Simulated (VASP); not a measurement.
# ScPt (P1) in VASP: single point with PBE

Aim: the single point of ScPt with PBE.

All numbers are computed with VASP 6.6.1; they aren't measurements. Logs are shortened: lines on timing, memory, paths and dates and some standing lists are left out, and cuts for length are marked.

## Step 1: The cell of the first run

The typed cell holds 2 atoms: a = 2.833 Å, b = 3.009 Å, c = 4.885 Å, α = 92.26°, β = 90.34°, γ = 121.39°.

## Step 2: Single point, PBE

Contents of INCAR:

```
PREC     = Accurate       # precision mode
ENCUT    = 500            # plane-wave cutoff, eV
EDIFF    = 1E-6           # SCF threshold, eV
ISMEAR   = -1             # smearing method
SIGMA    = 0.15           # smearing width, eV
LREAL    = F              # projectors in reciprocal space
LASPH    = T              # aspherical terms in the spheres
NELM     = 120            # most SCF steps
ALGO     = Normal         # electronic algorithm
ISIF     = 2              # what is computed and relaxed
LWAVE    = F              # write WAVECAR
LCHARG   = F              # write CHGCAR
GGA      = PE             # functional
NBANDS   = 18             # bands
GGA_COMPAT= F
```

Contents of KPOINTS:

```
Automatic mesh
0
Gamma
  3 3 2
  0 0 0.5
```

Contents of POSCAR:

```
ScPt
1.0
    2.8315240000     -0.0853170000     -0.0097470000
   -1.4896480000      2.6140280000     -0.0591290000
   -0.0159170000     -0.1206850000      4.8838040000
Pt Sc
1 1
Direct
    0.7441430000      0.5889120000      0.5285670000
    0.9826090000      1.1630920000      0.9420540000
```

Potentials or basis: VASP PAW PBE potentials, release 64 (Pt, Sc_sv).

Command:

```sh
$ cat potpaw_PBE.64/Pt/POTCAR potpaw_PBE.64/Sc_sv/POTCAR > POTCAR
$ mpirun -np 1 vasp_std > vasp.out
```

OUTCAR:

```text
PREC = Accurate
   ENCUT = 500
   EDIFF = 1E-6
   ISMEAR = -1
   LREAL = F
   LASPH = T
   NELM = 120
   ISIF = 2
   GGA = PE

 ion  position               nearest neighbor table
   1  0.744  0.589  0.529-   2 2.45   2 2.70   2 2.78   2 3.29   2 3.31   2 3.36
   2  0.983  0.163  0.942-   1 2.45   1 2.70   1 2.78   1 3.29   1 3.31   1 3.36

  LATTYP: Found a triclinic cell.
 ALAT       =     2.8635213330
 B/A-ratio  =     0.9892805033
 C/A-ratio  =     1.7060535872
 COS(alpha) =     0.0059522911
 COS(beta)  =     0.0473874162
 COS(gamma) =     0.4418819656

  Lattice vectors:

 A1 = (   1.3418760000,   2.5287110000,  -0.0688760000)
 A2 = (   2.8315240000,  -0.0853170000,  -0.0097470000)
 A3 = (   0.0159170000,   0.1206850000,  -4.8838040000)

Analysis of symmetry for initial positions (statically):
=====================================================================
 Subroutine PRICEL returns:
 Original cell was already a primitive cell.

 Routine SETGRP: Setting up the symmetry group for a
 triclinic supercell.

 Subroutine GETGRP returns: Found  1 space group operations
 (whereof  1 operations were pure point group operations)
 out of a pool of  2 trial point group operations.

The static configuration has the point symmetry C_1 .

Analysis of symmetry for dynamics (positions and initial velocities):
=====================================================================
 Subroutine PRICEL returns:
 Original cell was already a primitive cell.

 Routine SETGRP: Setting up the symmetry group for a
 triclinic supercell.

 Subroutine GETGRP returns: Found  1 space group operations
 (whereof  1 operations were pure point group operations)
 out of a pool of  2 trial point group operations.

The dynamic configuration has the point symmetry C_1 .

 Subroutine INISYM returns: Found  1 space group operations
 (whereof  1 operations are pure point group operations),
 and found     1 'primitive' translations

----------------------------------------------------------------------------------------

                                     Primitive cell

  volume of cell :      35.5052

  direct lattice vectors                    reciprocal lattice vectors
     2.831524000 -0.085317000 -0.009747000     0.359362942  0.204930083  0.006235297
[... 65 lines left out ...]
   LNONCOLLINEAR =      F non collinear calculations
   LSORBIT =      F    spin-orbit coupling
   LASPH  =      T    aspherical Exc in radial PAW
   ENCUT  =  500.0 eV  36.75 Ry    6.06 a.u.   5.16  5.49  8.91*2*pi/ulx,y,z
   NELM   =    120;   NELMIN=  2; NELMDL= -5     # of ELM steps
   EDIFF  = 0.1E-05   stopping-criterion for ELM
   LREAL  =      F    real-space projection
   EDIFFG = 0.1E-04   stopping-criterion for IOM
   NSW    =      0    number of steps for IOM
   IBRION =     -1    ionic relax: 0-MD 1-quasi-New 2-CG
   NFREE  =      0    steps in history (QN), initial steepest desc. (CG)
   ISIF   =      2    stress and relaxation
   ISYM   =      2    0-nonsym 1-usesym 2-fastsym
   POTIM  = 0.5000    time-step for ionic-motion
   TEBEG  =    0.0;   TEEND  =   0.0 temperature during run
   PSTRESS=    0.0 pullay stress
   NELECT =      21.0000    total number of electrons
   NUPDOWN=      -1.0000    fix difference up-down
   EMIN   =  10.00;   EMAX   =-10.00  energy-range for DOS
   EFERMI =   0.00;   METHOD = LEGACY
   ISMEAR =    -1;   SIGMA  =   0.15  broadening in eV -4-tet -1-fermi 0-gaus
   EFERMI_NEDOS =   21; number of points for ismear=-14 and -15
   IALGO  =     38    algorithm
   IMIX   =      4    mixing-type and parameters
     AMIX     =   0.40;   BMIX     =  1.00
     AMIX_MAG =   1.60;   BMIX_MAG =  1.00
  volume/ion in A,a.u.               =      17.75       119.80
  Fermi-wavevector in a.u.,A,eV,Ry     =   1.374202  2.596865 25.693654  1.888430
  Thomas-Fermi vector in A             =   2.499650
   LORBIT       =      0    0 simple, 1 ext, 2 COOP (PROOUT), +10 PAW based schemes
   GGA     = PE    functional components
   LHFCALC =     F    Hartree Fock is set to
   AEXX    =    0.0000 exact exchange contribution
   IVDW    =     0    specifies the selected vdW correction
   LEPSILON=     F    determine dielectric tensor
   LRPA    =     F    only Hartree local field effects (RPA)
 non-spin polarized calculation
  energy-cutoff  :      500.00
  volume of cell :       35.51
 maximum number of plane-waves:       915
 NGX is ok and might be reduce to    24
   NGX = 11   NGY = 11   NGZ = 17

 number of electron      21.0000000 magnetization

 Free energy of the ion-electron system (eV)
  ---------------------------------------------------
  ext. energy  EPLUGINS =         0.00000000
  ---------------------------------------------------
  free energy    TOTEN  =       -13.23439872 eV

  energy without entropy =      -13.12485795  energy(sigma->0) =      -13.17962833

 E-fermi :   7.4040     XC(G=0): -11.7867

 val. band max:        7.3262721017   @ k =  -0.3333   0.0000   0.2500
 cond. band min:       7.6947970435   @ k =   0.3333   0.3333   0.2500
 fundamental gap:      0.3685249417
 Fermi energy:         7.4040418509

 k-point     1 :      -0.0000    0.0000    0.2500
  band No.  band energies     occupation
      1     -41.8012      2.00000
      2     -20.4329      2.00000
      3     -20.0543      2.00000
      4     -19.9947      2.00000
      5       0.1224      2.00000
      6       2.5682      2.00000
[... 166 lines left out ...]
      5       3.4019      2.00000
      6       3.7700      2.00000
[... 10 lines left out ...]
     17      14.7887      0.00000
     18      16.5997      0.00000

------------------------ aborting loop because EDIFF is reached ----------------------------------------

  FORCE on cell =-STRESS in cart. coord.  units (eV):
  Direction    XX          YY          ZZ          XY          YZ          ZX
  --------------------------------------------------------------------------------------
  -------------------------------------------------------------------------------------
  Total        4.6819977      4.3721225     -1.6250287      0.3119404      0.9552555     -0.2242838
  in kB      211.2756430    197.2924893    -73.3295919     14.0763424     43.1060055    -10.1208303
  external PRESSURE =     111.7461801 kB  Pullay stress =       0.0000000 kB

 VOLUME and BASIS-vectors are now :
 -----------------------------------------------------------------------------
  energy-cutoff  :      500.00
  volume of cell :       35.51
      direct lattice vectors                 reciprocal lattice vectors
     2.831524000 -0.085317000 -0.009747000     0.359362942  0.204930083  0.006235297
    -1.489648000  2.614028000 -0.059129000     0.011768627  0.389476495  0.009662814
    -0.015917000 -0.120685000  4.883804000     0.000859694  0.005124450  0.204887855

 POSITION                                       TOTAL-FORCE (eV/Angst)
 -----------------------------------------------------------------------------------
      1.22137      1.41215      2.53934        -0.035830     -0.705791     -1.503064
      2.52434      0.22880      4.58159         0.035830      0.705791      1.503064
 -----------------------------------------------------------------------------------
    total drift:                               -0.000244      0.000042     -0.000967

  FREE ENERGIE OF THE ION-ELECTRON SYSTEM (eV)
  ---------------------------------------------------
  free  energy   TOTEN  =       -13.2343987221 eV

  energy  without entropy=      -13.1248579455  energy(sigma->0) =      -13.17962833
```

OSZICAR:

```text
N       E                     dE             d eps       ncg     rms          rms(c)
DAV:   1     0.172993253995E+03    0.17299E+03   -0.96565E+03   324   0.117E+03
DAV:   2    -0.597435084869E+01   -0.17897E+03   -0.17277E+03   324   0.361E+02
DAV:   3    -0.140045845256E+02   -0.80302E+01   -0.76538E+01   374   0.805E+01
DAV:   4    -0.142240483902E+02   -0.21946E+00   -0.21898E+00   454   0.133E+01
DAV:   5    -0.142269878364E+02   -0.29394E-02   -0.29393E-02   418   0.130E+00    0.119E+01
DAV:   6    -0.133654646710E+02    0.86152E+00   -0.15614E+00   502   0.144E+01    0.481E+00
DAV:   7    -0.132416200754E+02    0.12384E+00   -0.41510E-01   504   0.629E+00    0.127E+00
DAV:   8    -0.132365654723E+02    0.50546E-02   -0.19142E-02   470   0.134E+00    0.543E-01
DAV:   9    -0.132347782292E+02    0.17872E-02   -0.12819E-02   486   0.140E+00    0.170E-01
DAV:  10    -0.132343900208E+02    0.38821E-03   -0.15761E-03   500   0.540E-01    0.400E-02
DAV:  11    -0.132343992445E+02   -0.92237E-05   -0.64733E-05   412   0.905E-02    0.915E-03
DAV:  12    -0.132343987221E+02    0.52240E-06   -0.47473E-06   374   0.270E-02
   1 F= -.13234399E+02 E0= -.13179628E+02  d E =-.109541E+00
```

stdout:

```text
POSCAR found type information on POSCAR PtSc
 POSCAR found :  2 types and       2 ions
 scaLAPACK will be used
 LDA part: xc-table for (Slater+PW92), standard interpolation
 POSCAR, INCAR and KPOINTS ok, starting setup
 FFT: planning ... GRIDC
 FFT: planning ... GRID_SOFT
 FFT: planning ... GRID
 WAVECAR not read
 entering main loop
```

It took 15 s on 1 thread of Intel Xeon 8259CL, shared host; peak memory 0.15 GiB.

Results:

```
Free energy   : -13.2344 eV
Pressure      : 11.2 GPa
Largest force : 1.661 eV/Å
```

Forces on the atoms (eV/Å):
```
Pt  -0.036 -0.706 -1.503
Sc   0.036  0.706  1.503
```

Caveat: the k points lie up to 0.87 Å⁻¹ apart; spin-orbit coupling is left out, which moves the levels of the heavy elements; forces of over 1 eV/Å act on the atoms, so gaps and moduli don't describe the material at rest.
